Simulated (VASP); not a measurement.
## CaCdTeS with PBEsol: from relaxation to properties

Aim: relax CaCdTeS, then compute properties on the relaxed cell. The steps: rough relaxation of the start cell, full relaxation (PBEsol), single point with fields (PBEsol), band structure (PBEsol), total and projected DOS (PBEsol), core-level energies (PBEsol) and vibrations at Γ (PBEsol). The cell is invented: it takes the structure of a Materials Project entry for Cd2SeS (space group 156 there), with some of its atoms replaced by other elements, volume scaled by an estimate. It may not be a known or stable phase. The atoms of the start are displaced at random from the sites of a P3m1 cell.

Calculated with VASP 6.6.1; PBEsol; plane waves and PAW (Te, Cd, Ca_sv, S); invented cell.

Report form: the programs' logs are mostly left out.

## Step 1: The structure

Before any relaxation, the start is as follows. Symmetry: P1, No. 1, triclinic system. The conventional cell has a = 4.414 Å, b = 4.414 Å, c = 7.198 Å, α = 90.00°, β = 90.00°, γ = 120.00°. Nearest to Te lie 3 Cd at 2.70 to 2.77 Å and 1 Ca at 2.76 Å. Nearest to Cd lie 1 S at 2.66 Å and 3 Te at 2.70 to 2.77 Å. Nearest to Ca lie 3 S at 2.67 Å and 1 Te at 2.76 Å. Nearest to S lie 1 Cd at 2.66 Å and 3 Ca at 2.67 Å. It derives from Cd2SeS. it takes the structure of a Materials Project entry for Cd2SeS (space group 156 there), with some of its atoms replaced by other elements, volume scaled by an estimate. Farther neighbours and most contacts between anions are not listed.

## Step 2: Rough relaxation of the start cell

The start is only an estimate, so a cheap relaxation brings it near a minimum before any careful run. PBEsol restores the gradient expansion of exchange and is tuned for the cells of solids.

INCAR reads:

```
SYSTEM = CaCdTeS
PREC = Normal
ENCUT = 400
EDIFF = 1E-05
NELM = 60
ISMEAR = 0
SIGMA = 0.05
LREAL = .FALSE.
ALGO = Fast
GGA = PS
NBANDS = 23
LORBIT = 11
LWAVE = .FALSE.
LCHARG = .FALSE.
KPAR = 2
IBRION = 2
NSW = 40
ISIF = 3
EDIFFG = -0.04
```

POSCAR reads:

```
CaCdTeS
1.0
    4.4140250000      0.0000000000      0.0000000000
   -2.2070120000      3.8226570000      0.0000000000
    0.0000000000      0.0000000000      7.1976330000
Te Cd Ca S
1 1 1 1
Direct
    0.3352890000      0.6712500000      0.6280980000
    0.0023480000     -0.0049180000      0.4914460000
    0.3326730000      0.6636150000      0.0111470000
   -0.0006220000     -0.0018480000      0.1216070000
```

KPOINTS reads:

```
Automatic mesh
0
Gamma
4 4 3
0 0 0
```

PAW data sets: Te, Cd, Ca_sv and S (PBE family, release 64).

Command:

```
$ mpirun -np 2 vasp_std
```

Elapsed: 2 min, on 2 MPI ranks of Intel Xeon Platinum 8488C (Sapphire Rapids), shared host; peak memory 0.39 GiB; 4 min of CPU time.

The gap is read on the k-mesh alone, so it is an upper bound where the band edges lie off the mesh. This relaxation is a rough one on cheap settings, only to bring the start near its minimum. The PAW data sets were made with PBE, which is usual practice but a small mismatch for other functionals.

Relaxation path (22 of 23):

```csv
step,energy less that of the first step (eV),largest force (eV/Å),pressure (GPa),volume (Å³)
1,0.0000,1.7976,3.50,121.45
2,-0.2654,0.5946,-1.09,133.47
3,-0.2658,0.5715,-1.16,133.88
4,-0.3354,0.4161,-0.44,131.08
5,-0.3609,0.2984,0.53,128.28
6,-0.3746,0.3240,0.03,129.72
7,-0.3798,0.3469,-0.36,131.00
8,-0.3955,0.1994,-0.24,130.08
9,-0.4093,0.0717,0.02,128.68
10,-0.4123,0.3326,0.50,125.88
11,-0.4142,0.2434,0.34,126.85
13,-0.4337,0.2492,0.20,126.12
14,-0.4574,0.2503,-0.02,124.96
15,-0.4351,0.2867,-0.25,122.35
16,-0.4642,0.2311,-0.09,124.38
17,-0.4655,0.2316,-0.15,123.99
18,-0.4682,0.1710,-0.01,123.78
19,-0.4703,0.0736,0.18,123.42
20,-0.4711,0.0589,0.05,123.78
21,-0.4713,0.0561,0.08,123.94
22,-0.4716,0.0479,-0.09,124.25
23,-0.4720,0.0386,-0.01,124.16
```

```csv
cell as run,before,after,change
a (Å),4.414,4.659,+5.5 %
b (Å),4.414,4.662,+5.6 %
c (Å),7.198,6.591,-8.4 %
α (°),90.00,89.93,-0.1 %
β (°),90.00,90.13,+0.1 %
γ (°),120.00,119.85,-0.1 %
volume (Å³/atom),30.36,31.04,+2.2 %
```

The atoms that moved most (Å, as changes of fractional coordinates times the final cell):

```csv
atom,dx,dy,dz,length
Ca3,0.002,0.000,0.494,0.494
S4,0.003,-0.002,-0.213,0.213
Te1,0.013,-0.021,-0.167,0.169
Cd2,-0.018,0.024,-0.114,0.118
```

Final coordinates:

```xyz
4
Lattice="4.6590 0.0053 -0.0044 -2.3249 4.0409 0.0024 -0.0085 0.0005 6.5909" Properties=species:S:1:pos:R:3 pbc="T T T"
Te    0.0090    2.6936    3.9730
Cd    0.0005    0.0040    3.1250
Ca    0.0092    2.6830    0.5676
S     0.0031   -0.0097    0.5884
```

A gap read on the k-mesh alone can miss the band edges.

This step gave:

```
electrons                       : 34
bands                           : 23
irreducible k-points            : 26
symmetry operations             : 1
free energy (TOTEN)             : -15.72 eV
Fermi energy                    : 2.264 eV
pressure                        : -0.01216 GPa
metallic                        : no
valence top at k                : 0, 0, 0
conduction bottom at k          : 0, 0, 0
least direct gap at k           : 0, 0, 0
SCF cycles over all ionic steps : 192
gap on the k-mesh               : 1.324 eV
least direct gap on the k-mesh  : 1.324 eV
```

It ends with a largest force of 0.039 eV/Å and a pressure of -0.01 GPa.

## Step 3: Full relaxation (PBEsol)

Properties are meant for the cell that this level of theory prefers, so cell and atoms are relaxed first (ISIF = 3) until forces and stress are small; EDIFFG sets the threshold.

INCAR reads:

```
SYSTEM = CaCdTeS
PREC = Accurate
ENCUT = 400
EDIFF = 1E-06
NELM = 100
ISMEAR = 0
SIGMA = 0.05
LREAL = .FALSE.
ALGO = Normal
GGA = PS
NBANDS = 23
LORBIT = 11
LWAVE = .FALSE.
LCHARG = .FALSE.
KPAR = 2
IBRION = 2
NSW = 60
ISIF = 3
EDIFFG = -0.01
```

POSCAR reads:

```
CaCdTeS
1.0
    4.6589801451      0.0052946286     -0.0043836837
   -2.3248862706      4.0408737140      0.0023887851
   -0.0084827685      0.0005169254      6.5909293311
Te Cd Ca S
1 1 1 1
Direct
    0.3354137299      0.6660729715      0.6027869481
    0.0014267283      0.0009218008      0.4741405749
    0.3332300680      0.6635253833      0.0860971177
    0.9996174738      0.9975788444      0.0892733593
```

KPOINTS reads:

```
Automatic mesh
0
Gamma
6 6 4
0 0 0
```

Command:

```
$ mpirun -np 2 vasp_std
```

Run time: 4.9 min. Hardware: 2 MPI ranks; peak memory 0.66 GiB; 9.7 min of CPU time.

The steps of the relaxation:

```csv
step,energy less that of the first step (eV),largest force (eV/Å),pressure (GPa),volume (Å³)
1,0.0000,0.0431,-0.06,124.16
2,-0.0003,0.0359,0.02,123.95
3,-0.0003,0.0328,0.10,123.73
4,-0.0003,0.0314,0.07,123.81
5,-0.0005,0.0256,0.03,123.92
6,-0.0006,0.0180,-0.04,124.12
7,-0.0007,0.0231,0.00,124.01
8,-0.0007,0.0248,-0.02,124.00
9,-0.0007,0.0268,-0.01,123.99
10,-0.0007,0.0253,0.00,124.00
11,-0.0008,0.0188,0.00,123.92
12,-0.0008,0.0140,0.02,123.74
13,-0.0008,0.0130,0.02,123.78
14,-0.0008,0.0077,-0.03,123.87
```

```csv
cell as run,before,after,change
a (Å),4.659,4.660,+0.0 %
b (Å),4.662,4.658,-0.1 %
c (Å),6.591,6.591,+0.0 %
α (°),89.93,90.06,+0.1 %
β (°),90.13,90.02,-0.1 %
γ (°),119.85,120.03,+0.2 %
volume (Å³/atom),31.04,30.97,-0.2 %
```

The atoms that moved most (Å, as changes of fractional coordinates times the final cell):

```csv
atom,dx,dy,dz,length
Ca3,-0.002,0.005,0.022,0.022
Cd2,0.003,-0.007,-0.010,0.013
S4,0.001,0.001,-0.012,0.012
```

Final coordinates:

```
Te Cd Ca S
1.0
     4.66049   -0.00039   -0.00004
    -2.33057    4.03249   -0.00282
    -0.00229   -0.00446    6.59149
Te Cd Ca S
1 1 1 1
Direct
  0.33489 0.66632 0.60287
  0.00128 0.99915 0.47255
  0.33348 0.66479 0.08937
  0.00003 0.99785 0.08752
```

This step gave:

| Item | Value |
| --- | --- |
| irreducible k-points | 76 |
| free energy (TOTEN) | -15.76 eV |
| Fermi energy | 2.201 eV |
| pressure | -0.03129 GPa |
| SCF cycles over all ionic steps | 75 |
| gap on the k-mesh | 1.339 eV |
| least direct gap on the k-mesh | 1.339 eV |

It ends with a largest force of 0.008 eV/Å and a pressure of -0.03 GPa.

## Step 4: Single point with fields (PBEsol)

The relaxed cell gets a fresh self-consistent run, on a basis set for its own volume, to fix the density and to check the remaining stress.

Edit INCAR of step 3 so:

```diff
@@ -13,7 +13,5 @@
 LWAVE = .FALSE.
-LCHARG = .FALSE.
-KPAR = 2
-IBRION = 2
-NSW = 60
-ISIF = 3
-EDIFFG = -0.01
+LCHARG = .TRUE.
+ISIF = 2
+LELF = .TRUE.
+LVHAR = .TRUE.
```

POSCAR reads:

```
CaCdTeS
1.0
    4.0322934700     -2.3302470700      0.0000000000
    4.0322934700      2.3302470700      0.0000000000
   -0.0091079300      0.0000000000      6.5914840400
Te Cd Ca S
1 1 1 1
Direct
    0.3314229500      0.3314229500      0.6028676420
    0.9978386750      0.9978386750      0.4725470170
    0.3306577790      0.3306577790      0.0893667440
    0.9971897500      0.9971897500      0.0875165960
```

KPOINTS is that of step 3.

The cell reached was symmetrised within 0.01 Å before this step, which raises the operations from 1 to 2, which the run then keeps.

Command:

```
$ mpirun -np 2 vasp_std
```

Run time: 35 s. Hardware: 2 MPI ranks; peak memory 0.43 GiB; 68 s of CPU time.

This step gave:

```
SCF cycles                     : 14
bands                          : 24
irreducible k-points           : 47
symmetry operations            : 2
free energy (TOTEN)            : -15.75 eV
Fermi energy                   : 2.266 eV
pressure                       : -0.02775 GPa
gap on the k-mesh              : 1.338 eV
least direct gap on the k-mesh : 1.338 eV
```

Valence electrons inside each PAW sphere by angular momentum. Sphere charges, by row:

```csv
atom,s (e),p (e),d (e),tot (e)
Te1,1.351,2.065,0.017,3.433
Cd2,0.46,0.328,9.53,10.32
Ca3,2.039,5.85,0.255,8.144
S4,1.321,2.428,0,3.748
```

Electrostatic potential energy in the ac plane at fractional y = 0.331, with atoms of Te and Ca within 0.2 Å of it. With pseudopotentials it is smooth inside the atoms' cores, unlike the true potential.

Ten even steps from '_' (-77 eV) to '@' (5 eV), each cell a mean:
```
@@@@%%%%####%%@@@@@@@@@@@@@@
@@@@@@@@@@@@@@@@@@@@@@@@@@@@
@@@@@@@@@@@@@@@@@@@@@@@@@@@@
@@@@@@@@@@@@@@@@@@@@@@@@@@@@
@@@@@@##****%%@@@@@@@@@@@@@@
@@@@##--....--##@@@@@@@@@@@@
@@%%++________++%%@@@@@@@@@@
@@%%==________++%%@@@@@@@@@@
@@%%**..____..**@@@@@@@@@@@@
@@@@%%++----**%%@@@@@@@@@@@@
@@@@@@%%%%%%@@@@@@@@@@@@@@@@
@@@@@@@@@@@@@@@@@@@@@@@@@@@@
@@@@@@@@@@@@@@@@@@@@@@@@@@@@
@@@@@@@@%%@@@@@@@@@@@@@@@@@@
@@@@%%%%####%%@@@@@@@@@@@@@@
@@@@%%##****##%%@@@@@@@@@@@@
@@%%##**++++**##@@@@@@@@@@@@
@@%%##**++++**##@@@@@@@@@@@@
@@@@%%******##%%@@@@@@@@@@@@
```
Columns run along a (4.7 Å; values clipped at the 3rd and 97th percentile), rows up along c (6.6 Å). Atoms in or near the plane, at fractional coordinates: Te at (0.33, 0.60), Ca at (0.33, 0.09).

Valence density in the ac plane at fractional y = 0.331, with atoms of Te and Ca within 0.2 Å of it. It is the smooth field of the valence electrons, not physical close to the nuclei.

Ten steps, logarithmic in the rise over the least value, from '0' (-0.3 e/Å³) to '9' (5.8 e/Å³), each cell a mean:
```
44456654444444
44444444444444
44444444444444
44445544444334
44555555444444
45555555444444
45553355544444
45540155544444
45554455544444
45555555444444
44455554444444
44444444444444
44444444444444
44444444444444
44456654444444
44578875444444
44699986444444
44699986444444
44578875444444
```
Columns run along a (4.7 Å), rows up along c (6.6 Å). Atoms in or near the plane, at fractional coordinates: Te at (0.33, 0.60), Ca at (0.33, 0.09).

ELF in the ac plane at fractional y = 0.331, with atoms of Te and Ca within 0.2 Å of it. It is the smooth field of the valence electrons, not physical close to the nuclei.

Ten even steps from '0' (0.02) to '9' (0.91), each cell a mean:
```
10146630014554
00001100001221
01344443100000
25899997410000
47999999741001
68999999852002
68986789862112
68875579862112
58987789852112
47898898732112
35889987521111
13577775311111
11122221111111
00001100001221
10146630013443
10477873025665
21676675127776
21676675127886
10477773026776
```
Columns run along a (4.7 Å), rows up along c (6.6 Å). Atoms in or near the plane, at fractional coordinates: Te at (0.33, 0.60), Ca at (0.33, 0.09).

The pressure is -0.03 GPa and the largest force 0.007 eV/Å.

## Step 5: Band structure (PBEsol)

The mesh alone shows little of the dispersion and can miss band extrema, so KPOINTS_OPT adds a path through the symmetry points after the self-consistent cycle.

INCAR reads:

```
SYSTEM = CaCdTeS
PREC = Accurate
ENCUT = 400
EDIFF = 1E-06
NELM = 100
ISMEAR = 0
SIGMA = 0.05
LREAL = .FALSE.
ALGO = Normal
GGA = PS
NBANDS = 31
LORBIT = 11
LWAVE = .FALSE.
LCHARG = .FALSE.
KPAR = 2
```

POSCAR is that of step 4.

KPOINTS is that of step 4.

KPOINTS_OPT reads:

```
Line mode
16
Line-mode
Reciprocal
  0.00000000   0.00000000   0.00000000 GAMMA
  0.50000000   0.50000000  -1.00000000 Y

  0.50000000   0.50000000  -1.00000000 Y
  0.12703762   0.12703762  -1.49802820 F

  0.12703762   0.12703762  -1.49802820 F
  0.50000000   0.50000000  -0.50000000 L

  0.50000000   0.50000000  -0.50000000 L
  0.66664998   0.33335002  -0.50000000 I

  0.33335002  -0.33335002   0.50000000 I1
  0.00000000   0.00000000   0.50000000 Z

  0.00000000   0.00000000   0.50000000 Z
  0.87296238   0.87296238   0.49802820 F1

  0.50000000   0.50000000  -1.00000000 Y
  0.54181199   0.45818801  -1.00000000 X1

  0.45818801  -0.45818801   0.00000000 X
  0.00000000   0.00000000   0.00000000 GAMMA

  0.00000000   0.00000000   0.00000000 GAMMA
  0.50000000   0.00000000  -0.50000000 N

  0.50000000   0.00000000   0.00000000 M
  0.00000000   0.00000000   0.00000000 GAMMA
```

Command:

```
$ mpirun -np 2 vasp_std
```

Elapsed: 1.9 min, on 2 MPI ranks; peak memory 0.65 GiB; 3.8 min of CPU time.

Within 0.02 Å the cell has space group P3m1; at a tight tolerance a small distortion makes it Cm. Spin-orbit coupling is off here; with elements this heavy it splits and shifts levels by tenths of an eV or more. The path was typed for another setting of this lattice: F, F1, X, X1 and Y lie outside the first zone, so these labels don't mark the standard points and true extrema may be missed.

Numbers from this step:

```
SCF cycles                        : 16
bands                             : 31
Fermi energy                      : 2.236 eV
pressure                          : -0.03137 GPa
least gap on mesh and path        : 1.339 eV
least direct gap on mesh and path : 1.339 eV
```

Electronic bands along the path, in eV, zero at the valence-band top; v1 is the highest filled band, c1 the lowest empty one:

```csv
point,v4,v3,v2,v1,c1,c2,c3,c4
Γ,-1.83,-0.16,-0.16,0.00,1.34,3.07,4.14,4.14
0.53 of the way,-1.63,-1.44,-0.91,-0.86,2.86,3.80,4.65,4.97
Y,-2.11,-1.85,-1.11,-0.71,2.65,3.69,3.75,3.93
0.53 of the way,-1.89,-1.71,-0.80,-0.78,2.82,3.66,4.20,4.67
F,-1.73,-1.45,-0.64,-0.48,2.66,4.15,4.57,4.73
0.47 of the way,-1.97,-1.80,-0.66,-0.61,2.83,3.71,3.84,4.13
L,-1.58,-1.37,-1.14,-1.00,2.58,3.10,4.45,4.56
0.47 of the way,-1.98,-1.51,-1.15,-0.92,3.03,3.34,4.18,4.38
I,-2.45,-1.65,-1.07,-0.92,3.06,3.56,4.10,5.05
jump to I1,-2.45,-1.65,-1.07,-0.92,3.06,3.56,4.10,5.05
0.53 of the way,-1.69,-1.38,-1.11,-0.83,3.34,3.90,4.31,4.70
Z,-1.77,-1.49,-0.30,-0.30,2.16,3.96,4.71,4.72
0.47 of the way,-1.58,-1.38,-1.11,-0.99,2.64,3.21,4.58,4.59
F1,-1.73,-1.45,-0.64,-0.48,2.66,4.15,4.57,4.73
jump to Y,-2.11,-1.85,-1.11,-0.71,2.65,3.69,3.75,3.93
0.47 of the way,-2.11,-1.87,-1.12,-0.73,2.70,3.56,3.78,4.03
X1,-2.10,-1.93,-1.13,-0.80,2.88,3.36,3.76,4.16
jump to X,-2.10,-1.93,-1.13,-0.80,2.88,3.36,3.76,4.16
0.47 of the way,-2.29,-1.92,-1.11,-0.96,3.03,3.51,3.98,4.22
Γ,-1.83,-0.16,-0.16,0.00,1.34,3.07,4.14,4.14
0.47 of the way,-1.73,-1.69,-0.62,-0.57,2.69,4.11,4.21,4.35
N,-1.58,-1.37,-1.14,-0.99,2.58,3.10,4.44,4.57
jump to M,-2.12,-1.85,-1.12,-0.71,2.65,3.70,3.75,3.94
0.47 of the way,-1.86,-1.79,-0.56,-0.54,2.82,3.67,3.88,4.11
Γ,-1.83,-0.16,-0.16,0.00,1.34,3.07,4.14,4.14
```

Of the projections kept (Te, Cd, Ca, S), the largest for each band there; the rest of the weight can lie on other orbitals:

```csv
point,v4,v3,v2,v1,c1,c2,c3,c4
Γ,S 0.77,Te 0.77,Te 0.77,Te 0.46,Cd 0.55,Ca 0.50,Ca 0.85,Ca 0.85
Y,S 0.69,S 0.53,Te 0.71,Te 0.46,Cd 0.53,Ca 0.86,Ca 0.60,Ca 0.68
F,S 0.80,S 0.44,Te 0.56,Te 0.77,Cd 0.50,Ca 0.48,Cd 0.43,Ca 0.86
L,S 0.57,Te 0.42,Te 0.49,S 0.50,Cd 0.56,Ca 0.55,Ca 0.56,Ca 0.91
I,Te 0.66,S 0.77,Te 0.47,S 0.58,Ca 0.85,Cd 0.53,Ca 0.86,Ca 0.68
I1,Te 0.66,S 0.77,Te 0.47,S 0.58,Ca 0.85,Cd 0.53,Ca 0.86,Ca 0.68
```

The path finds the gap of the mesh within 0.02 eV, so the mesh comes close to both band edges.

## Step 6: Total and projected DOS (PBEsol)

A density of states needs more k-points than a total energy; ISMEAR = -5 takes tetrahedra, and LORBIT projects the states on the PAW spheres. The mesh is finer than in the run before.

Edit INCAR of step 5 so:

```diff
@@ -5,3 +5,3 @@
 NELM = 100
-ISMEAR = 0
+ISMEAR = -5
 SIGMA = 0.05
@@ -15 +15,2 @@
 KPAR = 2
+NEDOS = 2001
```

POSCAR is that of step 5.

KPOINTS reads:

```
Automatic mesh
0
Gamma
8 8 5
0 0 0
```

Command:

```
$ mpirun -np 2 vasp_std
```

Elapsed: 84 s, on 2 MPI ranks; peak memory 0.75 GiB; 2.8 min of CPU time.

This step gave:

- irreducible k-points: 93
- free energy (TOTEN): -15.76 eV
- Fermi energy: 1.959 eV
- pressure: -0.03661 GPa
- gap on the k-mesh: 1.339 eV
- least direct gap on the k-mesh: 1.339 eV

[end of part 1 of 2]

[Lines on the potential files, build, host, timing and source positions are cut from VASP's logs without a mark.]

[Logs are printed without paths, hosts, clocks, repeated set-up lines and the standing remarks that a program may print on its own settings, such as how far it seeks lower states.]

[Hosts, paths, dates, database ids (printed as entryN), source tags and the programs' standing remarks are cut or masked in the printed files.]

[A measured line is paired with the nearest computed mode of its activity, which favours agreement.]

[In band tables of VASP the shares of atoms and orbitals are scaled to a sum of 1 inside the atoms' spheres.]
